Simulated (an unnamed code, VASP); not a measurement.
**WSeS in two plane-wave programs**

Wanted: the spread between two codes on one cell, functional and k mesh. The cell is taken from a series of runs on this material, whose earlier steps may have relaxed, scaled, displaced or heated it; both programs get it as it stands.

Main program and level: unnamed code; plane waves, with VASP 6.6.1 beside it; PBEsol.

### 1. The starting structure

The cell holds 3 atoms: 1 W, 1 S and 1 Se. Cell: a = 3.367 Å, b = 3.248 Å, c = 30.400 Å, α = 90.0°, β = 90.0°, γ = 121.2°. Vacuum lies along c.

### 2. The unnamed code: zone-centre phonons, PBEsol, pair 1

The unnamed code runs on its PAW soft_1 files.

Second derivatives magnify differences that forces hide, and they need a tight electronic threshold.

Contents of input.yaml:

```yaml
crystal:
  lattice:
    - [3.3673460294, 0.0, 0.0]
    - [-1.6836730147, 2.777340195, 0.0]
    - [0.0, 0.0, 30.4]
  atoms:
    - { symbol: W, position: [0.3311386523, 0.6622773045, 0.3297435554] }
    - { symbol: S, position: [0.6678885185, 0.335777037, 0.3792071778] }
    - { symbol: Se, position: [0.6676394959, 0.3352789918, 0.2746018984] }
  periodic: [true, true, false]
kpoints:
  mp_grid: { grid: [12, 12, 1] }
hamiltonian:
  xc: pbesol
  pseudopotentials: { kind: paw, paw: { folder: soft_1 }, xc_functional: pbe }
scf:
  occupations: { method: fixed }
output:
  eigenvalues: true
phonons:
  method: dfpt
```

The run is started by

```bash
> dft run input.yaml --threads 4 --pin off --max-ram 16384MiB --backend cpu --events-out ev --progress --plain --runs-dir out
```

Numbers of over 12 decimals in the logs are rounded to 6 here.

Output:

```text
zone centre: on kpoints.mp_grid the ground state, and the responses unless they are solved on pairs of k-points, stand on 43 of the mesh's 144 k-points, reduced under 2 symmetry operations, with k and −k counted as one. Each operation leaves every solved displacement unchanged or reverses it
Engine: dft, aarch64-unknown-linux-gnu
Pseudopotentials: kind: paw
Pseudopotential: W, paw, valence charge 14, recommended cutoff 420 eV (normal), soft_1/W.paw
Pseudopotential: S, paw, valence charge 6, recommended cutoff 420 eV (normal), soft_1/S.paw
Pseudopotential: Se, paw, valence charge 16, recommended cutoff 420 eV (normal), soft_1/Se.paw
Functional definition: PBEsol
  exchange = pbesol_x
  correlation = pbesol_c
Crystal: 3 atoms, lattice volume = 284.309 Å³
Basis set: ecut = 420 eV, 5653 PW (Γ), exchange–correlation on 48×48×432 points (8 copies of the dense FFT grid, shifted against one another)
Bands: 22, of which v1, the nominal top of the filled ones, is band 18 counted from 1 (17 counted from 0)
Symmetry: 2 space group operations
k-points: 43 of 144 (time reversal used)
Non-local potential: W, projectors of the file, l = 0: 3, l = 1: 2, l = 2: 2, l = 3: 1
Non-local potential: S, projectors of the file, l = 0: 2, l = 1: 2, l = 2: 1
Non-local potential: Se, projectors of the file, l = 0: 2, l = 1: 2, l = 2: 3, l = 3: 1
PAW form: soft (Blöchl's): semilocal exchange-correlation on the pseudo side does not see the compensation charge
PAW frozen core: W, regenerated for the run's functional, and the local potential with it (the file was generated under x = pbe(κ = 0.804, μ = 0.219515), c = pbe(β = 0.066725))
PAW frozen core: S, regenerated for the run's functional, and the local potential with it (the file was generated under x = pbe(κ = 0.804, μ = 0.219515), c = pbe(β = 0.066725))
PAW frozen core: Se, regenerated for the run's functional, and the local potential with it (the file was generated under x = pbe(κ = 0.804, μ = 0.219515), c = pbe(β = 0.066725))
PAW one-centre angular grid: W, 590 points (default); XC on 64 Gauss nodes
PAW one-centre angular grid: S, 110 points (default); XC on 64 Gauss nodes
PAW one-centre angular grid: Se, 590 points (default); XC on 64 Gauss nodes
Initial density: superposition of atomic densities (neutral atoms: chi_scale 0, normalization atom)
Initial wavefunctions: pseudopotential atomic-orbital guess
Functional: x = pbesol(κ = 0.804, μ = 0.123457), c = pbesol(β = 0.046)
SCF iter   1: F=—  HF=-16569.182301 eV  |F-HF|=—  |Δ(HF+E_count)|=         —  Δρ=1.81e-2  dr2=1.35e0  ethr=3.10e-3  ⟨swp⟩=7.5  Hψ=5438  notcnv=0  defer=78
preconditioner: auto → Resta (q_TF=auto, 1.933 Å⁻¹)  ε∞=2.2  [insulator: Δε(μ)=1.249 eV  Ē_g=8.669 eV  n_scr=18 (ndim 8)  ℏωp=9.3 eV  f_vac=0.765  ε∞_Penn≈2.2  vacuum switching on, ρ_ref=5.5e-3 e/Å³]
SCF iter   2: F=—  HF=-16568.899102 eV  |F-HF|=—  |Δ(HF+E_count)|=   2.83e-1  Δρ=8.94e-3  dr2=8.42e-1  ethr=3.10e-3  ⟨swp⟩=4.3  Hψ=2101  notcnv=0  defer=83
SCF iter   3: F=—  HF=-16568.898139 eV  |F-HF|=—  |Δ(HF+E_count)|=   9.63e-4  Δρ=6.58e-3  dr2=1.02e0  ethr=2.34e-3  ⟨swp⟩=4.0  Hψ=1647  notcnv=0  defer=77
SCF iter   4: F=—  HF=-16568.797343 eV  |F-HF|=—  |Δ(HF+E_count)|=   1.01e-1  Δρ=2.39e-3  dr2=1.63e-2  ethr=2.34e-3  ⟨swp⟩=3.3  Hψ=1523  notcnv=0  defer=84
SCF iter   5: F=—  HF=-16568.802178 eV  |F-HF|=—  |Δ(HF+E_count)|=   4.84e-3  Δρ=1.49e-3  dr2=6.70e-3  ethr=4.52e-5  ⟨swp⟩=4.1  Hψ=2212  notcnv=0  defer=86
SCF iter   6: F=—  HF=-16568.800941 eV  |F-HF|=—  |Δ(HF+E_count)|=   1.24e-3  Δρ=3.77e-4  dr2=4.96e-4  ethr=1.86e-5  ⟨swp⟩=3.8  Hψ=2052  notcnv=0  defer=86
SCF iter   7: F=—  HF=-16568.801007 eV  |F-HF|=—  |Δ(HF+E_count)|=   6.60e-5  Δρ=1.24e-4  dr2=5.08e-5  ethr=1.38e-6  ⟨swp⟩=2.5  Hψ=1699  notcnv=0  defer=86
SCF iter   8: F=—  HF=-16568.801030 eV  |F-HF|=—  |Δ(HF+E_count)|=   2.32e-5  Δρ=3.72e-5  dr2=3.43e-6  ethr=1.41e-7  ⟨swp⟩=3.7  Hψ=2158  notcnv=0  defer=86
SCF iter   9: F=—  HF=-16568.801021 eV  |F-HF|=—  |Δ(HF+E_count)|=   8.67e-6  Δρ=1.32e-5  dr2=4.26e-7  ethr=9.54e-9  ⟨swp⟩=3.3  Hψ=2086  notcnv=0  defer=83
SCF iter  10: F=—  HF=-16568.801021 eV  |F-HF|=—  |Δ(HF+E_count)|=   9.50e-8  Δρ=2.51e-6  dr2=3.92e-8  ethr=1.18e-9  ⟨swp⟩=3.3  Hψ=2091  notcnv=0  defer=82
SCF iter  11: F=—  HF=-16568.801021 eV  |F-HF|=—  |Δ(HF+E_count)|=   2.44e-8  Δρ=9.86e-7  dr2=5.25e-9  ethr=1.09e-10  ⟨swp⟩=3.7  Hψ=2144  notcnv=0  defer=82
SCF iter  12: F=—  HF=-16568.801021 eV  |F-HF|=—  |Δ(HF+E_count)|=   6.50e-9  Δρ=5.62e-7  dr2=1.11e-8  ethr=1.46e-11  ⟨swp⟩=3.6  Hψ=1842  notcnv=0  defer=82
SCF iter  13: F=—  HF=-16568.801021 eV  |F-HF|=—  |Δ(HF+E_count)|=  1.06e-10  Δρ=1.35e-7  dr2=2.11e-10  ethr=1.46e-11  ⟨swp⟩=2.3  Hψ=1105  notcnv=0  defer=82
SCF iter  14: F=-16568.801021 eV  HF=-16568.801021 eV  |F-HF|=5.82e-11  |Δ(HF+E_count)|=  8.40e-10  Δρ=7.51e-8  dr2=1.93e-11  ethr=1.00e-12  ⟨swp⟩=20.6  Hψ=9690  notcnv=0
SCF 1 converged in 14 iterations: F = -16568.801021 eV  dr2 = 1.93e-11
  greatest PAW one-centre occupation: 1.000 electrons in one spin orbital (limit 2), on the Se atom at site 2 (counted from 0), in its partial waves of l = 2
DFPT response loops at Γ: preconditioner auto → none (the input reference at scf.mixing.eps_inf says where Resta's filter doesn't serve); β = 0.50; Broyden in place of MSR1
SCF converged after 14 iterations
Free energy (F): -16568.801021 eV
Harris-Foulkes:  -16568.801021 eV  (|F-HF|=5.82e-11)
Internal energy: -16568.801021 eV  (E = F + TS)
E sigma→0 (E₀):  -16568.801021 eV
Fermi energy:    -5.410798 eV
--- Per-component energies (eV) ---
  E_band       = -1146.247006
  E_kinetic    = 637.722724
  E_local      = -80378.692401  (includes V_loc(G=0)·N_el)
  E_nonlocal   = -340.630827
  E_hartree    = 39850.950628
  E_xc         = -438.244446
  E_vxc        = -403.731503  (∫ρ·V_xc dr)
  E_paw        = -11129.534097  (= ΣΔE_a)
  E_vpaw       = -362.816164  (= ΣTr[D̂ρ^β])
  E_aug_tail   = -0.000215  (compensation charges beyond the density's cutoff)
  E_ewald      = 35228.335354
  E_core_change = 1.292259  (= ΣΔE_core)
  E_smearing   = -0.000000  (= −TS)
  E_closure    = -0.000000  (closes the sum)
  Σ components = -16568.801021   (vs F -16568.801021, Δ=0.00e0)
--- Band table (eV; the first three rows and the last of 43) ---
  k-point 0: bands = [... 14 lower, -7.5513, -7.1403, -6.7900, -5.4108, -2.7999, -2.6219, -2.5547, -2.1709]
  k-point 1: bands = [... 14 lower, -7.7633, -7.3108, -6.7348, -5.4602, -2.7785, -2.7754, -2.5610, -2.5096]
  k-point 2: bands = [... 14 lower, -8.3245, -7.6298, -6.7924, -5.7021, -3.1619, -3.0493, -2.7757, -2.0825]
  k-point 42: bands = [... 14 lower, -8.8665, -8.8226, -7.3642, -5.9526, -3.4912, -2.9148, -2.1323, -0.7764]
--- Phonons (Γ-DFPT): 9 representative perturbations + reference, on 43 of 144 k-points (Σ response iterations 40) ---
  k mesh reduced under 2 symmetry operations, with k and −k counted as one. Each operation leaves every solved displacement unchanged or reverses it
  ASR residual: 1.369e-4 → 0.000e0 eV/Å²; symmetrization residual: 8.223e-6 eV/Å²
  ASR residual per site (eV/Å²): 1.37e-4 3.98e-5 1.03e-5
  Γ frequencies (cm⁻¹): 0.00 0.00 0.00 196.27 200.87 277.80 315.61 325.47 409.10
  non-analytic LO–TO correction: not included (Born effective charges unavailable; polar crystals: no LO–TO splitting at Γ)
```

It took 96 s on 4 threads of Arm Neoverse V1, shared host; peak memory 1.3 GiB.

(Continued in part 2 of 3.)

[Lines on the potential files, build, host, timing and source positions are cut from VASP's logs without a mark.]

[Logs are printed without paths, hosts, clocks, repeated set-up lines and the standing remarks that a program may print on its own settings, such as how far it seeks lower states.]

[Hosts, paths, dates, database ids (printed as entryN), source tags and the programs' standing remarks are cut or masked in the printed files.]

[VASP runs that did not converge can be left out without a line of their own.]
